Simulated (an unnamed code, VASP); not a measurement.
## NiS2: VASP beside the unnamed code

```
Ni S
1.0
     3.48668    0.00000    0.00000
    -1.74334    3.01955    0.00000
     0.00000    0.00000   32.00000
Ni S
1 2
Direct
  0.00000 0.00000 0.50000
  0.33333 0.66667 0.53354
  0.33333 0.66667 0.46646
```

The cell was built by a generator and needn't be a form met in nature.

Alike in both runs: functional PBE; dispersion D3(BJ); k mesh 9 × 9 × 1; occupations gaussian, width 0.1 eV; collinear spin.

The unnamed code relaxed the structure, and its values are those at the end. VASP's run is a single point on that final structure, the one shown.

```csv
,VASP,unnamed code
version,VASP 6.6.1,unnamed code
potentials or method,"VASP PAW PBE potentials, release 64 (Ni, S)","scalar-relativistic, plane waves, PAW"
plane-wave cutoff (eV),520,420
valence electrons in the cell,22,30
```

```csv
,VASP,unnamed code,unnamed code less VASP
gap on the k mesh at the Fermi level (eV),none,none,-
rms of the force components (eV/Å),0.066,0.000,-0.0654
net moment per atom (μB),0.00,0.00,0.000
```

A gap of «none» marks a metal or a gap that the smearing closes. The functional is the same, so the differences come from potentials, cutoffs and numerics. The two sets of potentials don't hold the same shells in valence. The unnamed code warned: «seeded_moment_not_kept».

With open d or f shells a metallic result of PBE can be an artefact of self-interaction; +U or a hybrid may open a gap.

Time and hardware:

|  | VASP | unnamed code |
| --- | --- | --- |
| wall time | not given | 269 s |
| run on | 1 core | 1 thread |
| processor | Intel Xeon Platinum 8488C (Sapphire Rapids) | Intel Xeon Platinum 8124M (Skylake/Cascade Lake) |
| launch command | `mpirun -np 1 vasp_std > vasp.out` | `dft run input.yaml --threads 1 --pin off --max-ram 3072MiB --backend cpu --events-out ev --progress --plain --runs-dir out` |

Each time is that of a single run on a shared host, so it is rough. The unnamed code's time covers its whole relaxation, of 17 steps. The unnamed code was a development build. These times show the scale of the cost.
